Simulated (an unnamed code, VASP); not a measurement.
## SnSe2: VASP beside the unnamed code

Wanted: the spread between two codes on one cell, functional and k mesh. Of the first pair: The structure shown is the start of the unnamed-code relaxation below; VASP solves that cell, so the two are compared at the walk's first step.

Calculated with the unnamed code; plane waves, with VASP 6.6.1 beside it; PBE with D3(BJ).

### 1. Set-up

It takes space group P-3m1 (No. 164, trigonal). Conventional cell: a = 3.835 Å, b = 3.835 Å, c = 6.140 Å, α = 90.00°, β = 90.00°, γ = 120.00°. Nearest to Se lie 3 Sn at 2.73 Å. Sn has 6 Se at 2.73 Å nearest. Farther neighbours and most contacts between anions are not listed.

As a file:

```cif
data_structure
_symmetry_space_group_name_H-M 'P-3m1'
_symmetry_Int_Tables_number 164
_cell_length_a 3.8350
_cell_length_b 3.8350
_cell_length_c 6.1400
_cell_angle_alpha 90.000
_cell_angle_beta 90.000
_cell_angle_gamma 120.000
_cell_volume 78.20
loop_
_atom_site_label
_atom_site_type_symbol
_atom_site_symmetry_multiplicity
_atom_site_Wyckoff_symbol
_atom_site_fract_x
_atom_site_fract_y
_atom_site_fract_z
_atom_site_occupancy
Se1 Se 2 d 0.33333 0.66667 0.74104 1
Sn1 Sn 1 a 0.00000 0.00000 0.00000 1
```

### 2. The unnamed code: relaxation, PBE with D3(BJ)

The unnamed code runs on its default PAW (the set named soft_2) files.

The two programs are compared at the cell with which this relaxation starts, whose forces are those of its first step.

Input file input.yaml:

```yaml
crystal:
  lattice:
    - [3.835, 0.0, 0.0]
    - [-1.9175, 3.3212074235, 0.0]
    - [0.0, 0.0, 6.14]
  atoms:
    - { symbol: Se, position: [0.3333333333, 0.6666666667, 0.0] }
    - { symbol: Sn, position: [0.0, 0.0, 0.2589576547] }
    - { symbol: Se, position: [0.6666666667, 0.3333333333, 0.5179153094] }
kpoints:
  mp_grid: { grid: [8, 8, 4] }
scf:
  occupations: { method: fixed }
  max_iter: 120
hamiltonian:
  xc: pbe
  dispersion: d3bj
output: {}
relax:
  f_tol: 0.01
  max_steps: 40
  cell: { fix: [a, b, angles] }
```

Command:

```
> dft run input.yaml --threads 4 --pin off --max-ram 10240MiB --backend cpu --events-out ev --progress --plain --runs-dir out
```

Numbers of over 12 decimals in the logs are rounded to 6 here.

Output:

```text
Engine: dft, x86_64-unknown-linux-gnu
Pseudopotentials: kind: paw
Pseudopotential: Se, paw, valence charge 16, recommended cutoff 420 eV (normal), Se.paw
Pseudopotential: Sn, paw, valence charge 14, recommended cutoff 420 eV (normal), Sn.paw
Functional definition: PBE
  parameter kappa = 0.804
  parameter beta = 0.066725
  exchange = pbe_x(kappa = kappa, mu = beta*pi^2/3)
  correlation = pbe_c(beta = beta)
Crystal: 3 atoms, lattice volume = 78.204 Å³
Basis set: ecut = 420 eV, 1545 PW (Γ), exchange–correlation on 54×54×90 points (8 copies of the dense FFT grid, shifted against one another)
Bands: 28, of which v1, the nominal top of the filled ones, is band 23 counted from 1 (22 counted from 0)
Symmetry: 12 space group operations
Space group: P-3m1 (ITA 164), of the structure as read, at distance tolerance 4.3e-5 Å
k-points: 35 of 256
Non-local potential: Se, projectors of the file, l = 0: 2, l = 1: 2, l = 2: 3, l = 3: 1
Non-local potential: Sn, projectors of the file, l = 0: 2, l = 1: 2, l = 2: 2, l = 3: 2
PAW form: soft (Blöchl's): semilocal exchange-correlation on the pseudo side does not see the compensation charge
PAW one-centre angular grid: Se, 590 points (default); XC on 64 Gauss nodes
PAW one-centre angular grid: Sn, 590 points (default); XC on 64 Gauss nodes
Initial density: superposition of atomic densities (neutral atoms: chi_scale 0, normalization atom), corrected by the library's trained network
Initial wavefunctions: pseudopotential atomic-orbital guess
Functional: x = pbe(κ = 0.804, μ = 0.219515), c = pbe(β = 0.066725)
SCF iter   1: F=—  HF=-16964.418478 eV  |F-HF|=—  |Δ(HF+E_count)|=         —  Δρ=1.56e-3  dr2=2.66e-3  ethr=1.77e-3  ⟨swp⟩=5.0  Hψ=3565  notcnv=0  defer=102
preconditioner: auto → Resta (q_TF=auto, 2.497 Å⁻¹)  ε∞=2.8  [insulator: Δε(μ)=0.725 eV  Ē_g=16.022 eV  n_scr=22 (ndim 8)  ℏωp=21.4 eV  f_vac=0.060  ε∞_Penn≈2.8]
SCF iter   2: F=—  HF=-16964.417311 eV  |F-HF|=—  |Δ(HF+E_count)|=   1.17e-3  Δρ=7.01e-4  dr2=2.45e-4  ethr=5.78e-6  ⟨swp⟩=2.2  Hψ=2054  notcnv=0  defer=105
SCF iter   3: F=—  HF=-16964.417412 eV  |F-HF|=—  |Δ(HF+E_count)|=   1.01e-4  Δρ=3.41e-4  dr2=5.23e-5  ethr=5.32e-7  ⟨swp⟩=2.0  Hψ=1820  notcnv=0  defer=70
automatic band count: iteration 3 solves 27 bands in place of 28: the levels show a gap, and the empty bands left out lie too high to hold charge; the band table lists the bands solved (type scf.n_extra_bands for more)
SCF iter   4: F=—  HF=-16964.417449 eV  |F-HF|=—  |Δ(HF+E_count)|=   3.75e-5  Δρ=9.39e-5  dr2=4.64e-6  ethr=1.14e-7  ⟨swp⟩=2.0  Hψ=1215  notcnv=0  defer=5
SCF iter   5: F=—  HF=-16964.417454 eV  |F-HF|=—  |Δ(HF+E_count)|=   4.56e-6  Δρ=1.82e-5  dr2=3.09e-7  ethr=1.01e-8  ⟨swp⟩=2.0  Hψ=1240  notcnv=0  defer=12
SCF iter   6: F=-16964.417454 eV  HF=-16964.417454 eV  |F-HF|=3.68e-8  |Δ(HF+E_count)|=   3.70e-7  Δρ=5.80e-6  dr2=3.53e-8  ethr=2.17e-10  ⟨swp⟩=4.6  Hψ=3548  notcnv=0
SCF 1 converged in 6 iterations: F = -16964.417454 eV  dr2 = 3.53e-8
  greatest PAW one-centre occupation: 1.000 electrons in one spin orbital (limit 2), on the Se atom at site 2 (counted from 0), in its partial waves of l = 2
relax step   1: F+E_penalty+E_count = -16964.41745406 eV  Δ(F+E_penalty+E_count) = +0.000e0 eV  max|allowed force component| = 8.243e-2 eV/Å  Δτ_max = 0.0000 Å  P = -0.010 GPa  Ω = 78.204 Å³  fix = [a, b, alpha, beta, gamma]  reactions: a +0.024, b +0.024 GPa  (6 SCF iters, dr2 threshold 1.00e-7 eV, accepted)
[...]
relax step   3: F+E_penalty+E_count = -16964.42001060 eV  Δ(F+E_penalty+E_count) = -2.557e-3 eV  max|allowed force component| = 9.141e-3 eV/Å  Δτ_max = 0.0185 Å  P = -0.136 GPa  Ω = 77.622 Å³  energy of the carried Pulay correction = +1.253e-4 eV  fix = [a, b, alpha, beta, gamma]  reactions: a -0.040, b -0.040 GPa  (9 SCF iters, accepted)
[...]
relax step   4: F+E_penalty+E_count = -16964.42143782 eV  Δ(F+E_penalty+E_count) = -1.427e-3 eV  max|allowed force component| = 1.689e-2 eV/Å  Δτ_max = 0.0203 Å  P = +0.018 GPa  Ω = 76.687 Å³  energy of the carried Pulay correction = +3.282e-4 eV  fix = [a, b, alpha, beta, gamma]  reactions: a +0.094, b +0.094 GPa  (5 SCF iters, dr2 threshold 2.67e-7 eV, accepted)
[...]
relax step   5: F+E_penalty+E_count = -16964.42149318 eV  Δ(F+E_penalty+E_count) = -5.536e-5 eV  max|allowed force component| = 4.899e-3 eV/Å  Δτ_max = 0.0003 Å  P = +0.082 GPa  Ω = 76.605 Å³  energy of the carried Pulay correction = +3.462e-4 eV  fix = [a, b, alpha, beta, gamma]  reactions: a +0.138, b +0.138 GPa  (4 SCF iters, dr2 threshold 4.52e-8 eV, accepted)
[...]
relax step   6: F+E_penalty+E_count = -16964.42117187 eV  Δ(F+E_penalty+E_count) = +3.213e-4 eV  max|allowed force component| = 4.722e-3 eV/Å  Δτ_max = 0.0000 Å  P = +0.081 GPa  Ω = 76.605 Å³  fix = [a, b, alpha, beta, gamma]  reactions: a +0.139, b +0.139 GPa  stress off target by 3.52e-2 GPa on what of the cell is left free  SCF on the basis re-selected at this cell (its energy is not comparable with the rows above)  (6 SCF iters)
basis re-selected at this cell: Δ(F+E_penalty+E_count) = +3.213e-4 eV, ΔP = -0.001 GPa vs the last step (what re-selecting the basis moved, of the pressure what is left beyond the Pulay correction that the steps carried, after the strain that the cell walked since its last selection, with what the two solves' SCF thresholds leave and, on support functions, any second-order correction that the steps lacked; it is no m [...]
SCF converged after 6 iterations
Free energy (F): -16964.421172 eV
Harris-Foulkes:  -16964.421172 eV  (|F-HF|=1.46e-11)
Internal energy: -16964.421172 eV  (E = F + TS)
E sigma→0 (E₀):  -16964.421172 eV
Fermi energy:    8.379451 eV
--- Per-component energies (eV) ---
  E_band       = -850.923921
  E_kinetic    = 424.476083
  E_local      = -5856.315987  (includes V_loc(G=0)·N_el)
  E_nonlocal   = -1222.349087
  E_hartree    = 3009.598347
  E_xc         = -589.745763
  E_vxc        = -291.203876  (∫ρ·V_xc dr)
  E_paw        = -7963.608855  (= ΣΔE_a)
  E_vpaw       = 75.273537  (= ΣTr[D̂ρ^β])
  E_aug_tail   = -0.001204  (compensation charges beyond the density's cutoff)
  E_ewald      = -4765.380802
  E_disp       = -1.093903  (pairwise vdW)
  E_smearing   = -0.000000  (= −TS)
  E_closure    = -0.000000  (closes the sum)
  Σ components = -16964.421172   (vs F -16964.421172, Δ=0.00e0)
--- Forces (eV/Å), atoms counted from 1 ---
  atom   1  Se    -0.00000000     0.00000000     0.00472243
  atom   2  Sn     0.00000000     0.00000000     0.00000000
  atom   3  Se    -0.00000000    -0.00000000    -0.00472243
  max |Σ_I F_I| component: 1.16e-17 eV/Å
--- Stress (GPa, compression-positive) ---
        0.138544       0.000000      -0.000000
        0.000000       0.138544      -0.000000
       -0.000000      -0.000000      -0.035216
  P = ⅓ Tr σ = 0.0806 GPa (0.806 kbar)
--- Relaxed structure (5 steps of the walk, 4 accepted, 1 SCFs on fresh bases) ---
  F+E_penalty+E_count = -16964.42117187 eV   max|allowed force component| = 4.722e-3 eV/Å   (the final SCF, on the basis selected at the relaxed cell)
  cell:  # Å, volume = 76.6048 Å³
    - [3.835000, 0, 0]
    - [-1.917500, 3.321207, 0]
    - [0, 0, 6.014435]
  atoms:
    - { symbol: Se, position: [0.333333, 0.666667, -0.00636261] }
    - { symbol: Sn, position: [0, 0, 0.2589576547] }
    - { symbol: Se, position: [0.666667, 0.333333, 0.524278] }
```

Run time: 5.8 s. Hardware: 4 threads of Intel Xeon Platinum 8259CL at 2.50GHz (Skylake/Cascade Lake), shared host; peak memory 0.51 GiB.

Reading the cycles: dr2 is the Hartree energy of the density residual (eV), the measure of convergence; HF is the Harris–Foulkes estimate of the energy, which meets the free energy F at convergence.

### 3. VASP: single point, PBE with D3(BJ), start cell, pair 1

The same cell, functional and mesh now go to VASP, with its own data sets.

Lines of VASP's logs that name or quote its potential files are left out.

Input file INCAR:

```
SYSTEM = SnSe2
PREC = Accurate
ENCUT = 400
EDIFF = 1E-06
NELM = 120
ISMEAR = 0
SIGMA = 0.01
LREAL = .FALSE.
ALGO = Normal
GGA = PE
IVDW = 12
NBANDS = 19
LORBIT = 11
LWAVE = .FALSE.
LCHARG = .FALSE.
ISIF = 2
LASPH = .TRUE.
GGA_COMPAT = .FALSE.
EFERMI = MIDGAP
```

Input file POSCAR:

```
SnSe2
1.0
    3.8350000000      0.0000000000      0.0000000000
   -1.9175000000      3.3212070000      0.0000000000
    0.0000000000      0.0000000000      6.1400000000
Se Sn
2 1
Direct
    0.3333333333      0.6666666667      0.0000000000
    0.6666666667      0.3333333333      0.5179153094
    0.0000000000      0.0000000000      0.2589576547
```

Input file KPOINTS:

```
Automatic mesh
0
Gamma
8 8 4
0 0 0
```

Potentials, in the order of the species: Se and Sn_d (PBE family, release 64).

Command:

```
> mpirun -np 1 vasp_std
```

Output:

```text
[banner, memory and clock lines left out]
running    1 mpi-ranks, on    1 nodes
 distrk:  each k-point on    1 cores,    1 groups
 distr:  one band on    1 cores,    1 groups

 POSCAR found type information on POSCAR SeSn
 POSCAR found :  2 types and       3 ions
 LDA part: xc-table for (Slater+PW92), standard interpolation
 POSCAR, INCAR and KPOINTS ok, starting setup
 FFT: planning ... GRIDC
 FFT: planning ... GRID_SOFT
 FFT: planning ... GRID
 WAVECAR not read
 entering main loop
       N       E                     dE             d eps       ncg     rms          rms(c)
DAV:   1     0.187284404527E+03    0.18728E+03   -0.10977E+04  1351   0.134E+03
DAV:   2     0.787978003968E+01   -0.17940E+03   -0.17387E+03  1457   0.346E+02
DAV:   3    -0.114996414358E+02   -0.19379E+02   -0.19079E+02  1672   0.108E+02
DAV:   4    -0.120670462024E+02   -0.56740E+00   -0.56666E+00  1572   0.202E+01
DAV:   5    -0.120784501125E+02   -0.11404E-01   -0.11403E-01  1739   0.303E+00    0.491E+00
DAV:   6    -0.118377920741E+02    0.24066E+00   -0.53480E-01  1950   0.758E+00    0.317E+00
DAV:   7    -0.118227111954E+02    0.15081E-01   -0.15174E-01  1500   0.247E+00    0.103E+00
DAV:   8    -0.118228276990E+02   -0.11650E-03   -0.11577E-02  1648   0.102E+00    0.277E-01
DAV:   9    -0.118233215967E+02   -0.49390E-03   -0.15048E-03  1483   0.290E-01    0.845E-02
DAV:  10    -0.118233303397E+02   -0.87430E-05   -0.12047E-04  1707   0.747E-02    0.336E-02
DAV:  11    -0.118233603095E+02   -0.29970E-04   -0.46987E-05  1390   0.395E-02    0.866E-03
DAV:  12    -0.118233602519E+02    0.57529E-07   -0.23517E-06  1413   0.118E-02
   1 F= -.12892870E+02 E0= -.12892870E+02  d E =0.000000E+00
```

(Continued in part 2 of 2.)

[Lines on the potential files, build, host, timing and source positions are cut from VASP's logs without a mark.]

[Logs are printed without paths, hosts, clocks, repeated set-up lines and the standing remarks that a program may print on its own settings, such as how far it seeks lower states.]

[Hosts, paths, dates, database ids (printed as entryN), source tags and the programs' standing remarks are cut or masked in the printed files.]

[VASP runs that did not converge can be left out without a line of their own.]
